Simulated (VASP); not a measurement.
Method: optB88-vdW, VASP's PBE PAW potentials (set 64) (plane waves; VASP).

A VASP calculation is set up with these files.

File KPOINTS:
```
k-points along high-symmetry lines
10
Line-mode
Reciprocal
  0.000000   0.000000   0.000000 ! GAMMA
  0.000000   0.000000   0.500000 ! X

  0.000000   0.000000   0.500000 ! X
  0.250000   0.250000   0.250000 ! P

  0.250000   0.250000   0.250000 ! P
  0.000000   0.500000  -0.000000 ! N

  0.000000   0.500000  -0.000000 ! N
  0.000000   0.000000   0.000000 ! GAMMA

  0.000000   0.000000   0.000000 ! GAMMA
  0.500000   0.500000  -0.500000 ! M

  0.500000   0.500000  -0.500000 ! M
  0.292017   0.707983  -0.292017 ! S

 -0.292017   0.292017   0.292017 ! S_0
  0.000000   0.000000   0.000000 ! GAMMA

  0.000000   0.000000   0.500000 ! X
 -0.084034   0.084034   0.500000 ! R

  0.500000   0.500000  -0.084034 ! G
  0.500000   0.500000  -0.500000 ! M
```

INCAR:
```
SYSTEM = WSi2
PREC = Accurate; ENCUT = 520; LREAL = .False.
LASPH = .True.; ICHARG = 11
EDIFF = 1E-7; NELM = 100; ALGO = Normal
LMAXMIX = 6
ISMEAR = 0; SIGMA = 0.05
GGA = BO; LUSE_VDW = .True.; AGGAC = 0.0
PARAM1 = 0.1833333333; PARAM2 = 0.22
LWAVE = .False.; LCHARG = .False.; LORBIT = 11
```

### POSCAR
```
WSi2
1.0
 -1.6217310612   1.6217310612   3.9457426159
  1.6217310612  -1.6217310612   3.9457426159
  1.6217310612   1.6217310612  -3.9457426159
Si W
2 1
Direct
  0.6649485907   0.6649485907   1.0000000000
  0.3350514093   0.3350514093   1.0000000000
  0.0000000000   0.0000000000   0.0000000000
```

POTCAR, in this order: Si W_sv (PBE.64 set). Program: vasp_std. Read from the step before: CHGCAR.

Output

**OUTCAR**
```
 ion  position               nearest neighbor table
   1  0.665  0.665  0.000-   2 2.60   3 2.64   3 2.64   3 2.64   3 2.64   3 2.64   2 2.66   2 2.66
                             2 2.66   2 2.66
   2  0.335  0.335  0.000-   1 2.60   3 2.64   3 2.64   3 2.64   3 2.64   3 2.64   1 2.66   1 2.66
                             1 2.66   1 2.66
   3  0.000  0.000  0.000-   1 2.64   2 2.64   1 2.64   2 2.64   1 2.64   2 2.64   2 2.64   1 2.64
                             1 2.64   2 2.64
  LATTYP: Found a body centered tetragonal cell.
 ALAT       =     3.2434621224
 C/A-ratio  =     2.4330437458
 Subroutine PRICEL returns:
 Original cell was already a primitive cell.
 Subroutine GETGRP returns: Found 16 space group operations
The static configuration has the point symmetry D_4h.
The dynamic configuration has the point symmetry D_4h.
 Subroutine INISYM returns: Found 16 space group operations
   k-points           NKPTS =     90   k-points in BZ     NKDIM =     90   number of bands    NBANDS=     15
   number of dos      NEDOS =    301   number of ions     NIONS =      3
   total plane-waves  NPLWV =  46656
   dimension x,y,z NGX =    36 NGY =   36 NGZ =   36
   dimension x,y,z NGXF=    72 NGYF=   72 NGZF=   72
   ions per type =               2   1
   PREC   = accura    normal or accurate (medium, high low for compatibility)
   ISTART =      0    job   : 0-new  1-cont  2-samecut
   ICHARG =     11    charge: 1-file 2-atom 10-const
   ISPIN  =      1    spin polarized calculation?
   LNONCOLLINEAR =      F non collinear calculations
   LSORBIT =      F    spin-orbit coupling
   INIWAV =      1    electr: 0-lowe 1-rand  2-diag
   ENCUT  =  520.0 eV  38.22 Ry    6.18 a.u.   8.49  8.49  8.49*2*pi/ulx,y,z
   NELM   =    100;   NELMIN=  2; NELMDL= -5     # of ELM steps
   EDIFF  = 0.1E-06   stopping-criterion for ELM
   LREAL  =      F    real-space projection
   NLSPLINE    = F    spline interpolate recip. space projectors
   LMAXMIX     =    6 max onsite mixed and CHGCAR
   VOSKOWN=      0    Vosko Wilk Nusair interpolation
   EDIFFG = 0.1E-05   stopping-criterion for IOM
   NSW    =      0    number of steps for IOM
   NBLOCK =      1;   KBLOCK =      1    inner block; outer block
   IBRION =     -1    ionic relax: 0-MD 1-quasi-New 2-CG
   NFREE  =      0    steps in history (QN), initial steepest desc. (CG)
   ISIF   =      2    stress and relaxation
   ISYM   =      2    0-nonsym 1-usesym 2-fastsym
   TEIN   =    0.0    initial temperature
   TEBEG  =    0.0;   TEEND  =   0.0 temperature during run
   SMASS  =  -3.00    Nose mass-parameter (am)
   PSTRESS=    0.0 pullay stress
   NELECT =      22.0000    total number of electrons
   EFERMI =   0.00;   METHOD = LEGACY
   ISMEAR =     0;   SIGMA  =   0.05  broadening in eV -4-tet -1-fermi 0-gaus
   IALGO  =     38    algorithm
   LDIAG  =      T    sub-space diagonalisation (order eigenvalues)
   IMIX   =      4    mixing-type and parameters
     AMIX     =   0.40;   BMIX     =  1.00
     AMIX_MAG =   1.60;   BMIX_MAG =  1.00
     AMIN     =   0.10
   GGA     = BO    functional components
   VOSKOWN =     0    Vosko Wilk Nusair interpolation
   LHFCALC =     F    Hartree Fock is set to
   LHFONE  =     F    Hartree Fock one center treatment
   AEXX    =    0.0000 exact exchange contribution
   LUSE_VDW   =     T    switch on vdW DFT
   IVDW    =     0    specifies the selected vdW correction
   LEPSILON=     F    determine dielectric tensor
   LRPA    =     F    only Hartree local field effects (RPA)
  energy-cutoff  :      520.00
  volume of cell :       41.51
      direct lattice vectors                 reciprocal lattice vectors
    -1.621731061  1.621731061  3.945742616     0.000000000  0.308312526  0.126718858
     1.621731061 -1.621731061  3.945742616     0.308312526  0.000000000  0.126718858
     1.621731061  1.621731061 -3.945742616     0.308312526  0.308312526  0.000000000
 k-point     1 :   0.0000 0.0000 0.0000  plane waves:    1083
 k-point     2 :   0.0000 0.0000 0.0556  plane waves:    1097
 k-point     3 :   0.0000 0.0000 0.1111  plane waves:    1117
 k-point     4 :   0.0000 0.0000 0.1667  plane waves:    1125
...
```

### OSZICAR
```
       N       E                     dE             d eps       ncg     rms          rms(c)
DAV:   1     0.135045160267E+03    0.13505E+03   -0.11224E+04  2708   0.147E+03
DAV:   2    -0.133640092898E+02   -0.14841E+03   -0.14584E+03  3113   0.358E+02
DAV:   3    -0.174512243604E+02   -0.40872E+01   -0.39868E+01  3680   0.518E+01
DAV:   4    -0.174844165659E+02   -0.33192E-01   -0.33180E-01  3043   0.541E+00
DAV:   5    -0.174848607774E+02   -0.44421E-03   -0.44416E-03  3652   0.628E-01
DAV:   6    -0.174848729039E+02   -0.12126E-04   -0.12128E-04  3183   0.100E-01
DAV:   7    -0.174848733489E+02   -0.44496E-06   -0.44389E-06  3701   0.176E-02
DAV:   8    -0.174848733667E+02   -0.17860E-07   -0.18135E-07  3048   0.350E-03
   1 F= -.17484873E+02 E0= -.17484461E+02  d E =-.824964E-03
```

File OUTCAR:
```
 val. band max:       11.4702466936   @ k =   0.2500   0.2500   0.2500

 cond. band min:      11.5428053407   @ k =   0.2222   0.2222   0.2778



 k-point     1 :       0.0000    0.0000    0.0000
  band No.  band energies     occupation
      1     -62.4496      2.00000
      2     -26.6711      2.00000
      3     -26.6664      2.00000
      4     -26.6664      2.00000
      5      -2.2877      2.00000
      6       4.8916      2.00000
      7       7.7348      2.00000
      8       8.3705      2.00000
      9       8.7260      2.00000
     10       8.7260      2.00000
     11      12.0472      0.00000
     12      14.0373      0.00000
     13      14.4741      0.00000
     14      14.4741      0.00000
     15      14.8389      0.00000

 k-point     2 :       0.0000    0.0000    0.0556
  band No.  band energies     occupation
      1     -62.4492      2.00000
      2     -26.6720      2.00000
      3     -26.6713      2.00000
      4     -26.6700      2.00000
      5      -2.1902      2.00000
      6       4.9802      2.00000
      7       7.4004      2.00000
      8       8.3893      2.00000
      9       8.4891      2.00000
     10       9.0846      2.00000
     11      11.5549      0.20804
     12      13.8794      0.00000
     13      14.5462      0.00000
     14      14.5600      0.00000
     15      15.0921      0.00000

 k-point     3 :       0.0000    0.0000    0.1111
  band No.  band energies     occupation
      1     -62.4482      2.00000
      2     -26.6881      2.00000
      3     -26.6857      2.00000
      4     -26.6669      2.00000
      5      -1.9018      2.00000
      6       5.2308      2.00000
      7       6.8903      2.00000
      8       7.9124      2.00000
      9       8.4502      2.00000
     10       9.5999      2.00000
     11      10.4841      2.00000
     12      13.6549      0.00000
     13      14.7343      0.00000
     14      14.7516      0.00000
     15      15.5452      0.00000

...
```

The density is held fixed in this step, so its total energy and stress have no physical meaning. Unless said otherwise, spin-orbit coupling is left out, though it shifts the bands of the heavy elements here.

The printed band maximum and minimum are not the edges of a gap: band 11 is filled at some k-points and empty at others, so the compound is a metal at this level. They are only the states nearest the Fermi level on the sampled path.

The compound is WSi2 in the MoSi2 type structure. It was relaxed first.
